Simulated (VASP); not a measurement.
```
SrTe
1.0
    0.00000     2.99421     2.99421
    2.99421     0.00000     2.99421
    2.99421     2.99421     0.00000
Sr Te
1 1
Cartesian
  0.00000   0.00000   0.00000
  2.99421   2.99421   2.99421
```

Level of theory: PBEsol GGA, VASP's PBE PAW potentials (set 64) (plane waves; VASP). Numerical set-up: 500 eV cut-off, 8×8×8 Γ-centred mesh, Gaussian smearing of 0.050 eV, potentials Sr_sv Te.

Energy and stress use the plane-wave basis of the starting cell.

Question: The ions, cell shape and volume at an external pressure of 30.0 GPa are relaxed. Give the cell that the relaxation ends in.

Answer: 
```
SrTe
1.0
    0.00000     2.91350     2.91350
    2.91350     0.00000     2.91350
    2.91350     2.91350     0.00000
Sr Te
1 1
Cartesian
  2.91350   5.82700   2.91350
  2.91350   2.91350   2.91350
```
Space group Fm-3m (225), at a tolerance of 0.03 Å.

Question: How do energy and volume change from the first to the last step?

Answer: The energy (σ→0) changes by +325.2 meV/atom and the volume by -7.9 %, in 4 ionic steps.

```json
[
 {"step": "1", "E(σ→0) (eV)": "-7.9364", "max force (eV/Å)": "0.000", "pressure (GPa)": "19.90", "volume (Å³)": "53.69"},
 {"step": "2", "E(σ→0) (eV)": "-5.1357", "max force (eV/Å)": "0.000", "pressure (GPa)": "60.92", "volume (Å³)": "41.58"},
 {"step": "3", "E(σ→0) (eV)": "-7.3270", "max force (eV/Å)": "0.000", "pressure (GPa)": "29.31", "volume (Å³)": "49.68"},
 {"step": "4", "E(σ→0) (eV)": "-7.2861", "max force (eV/Å)": "0.000", "pressure (GPa)": "29.91", "volume (Å³)": "49.46"}
]
```

The compound is SrTe held in the rock salt structure, though at this pressure real SrTe has the CsCl structure. This run relaxes it under an external pressure of 30 GPa. Symmetry was kept, so distortions that lower it aren't found.
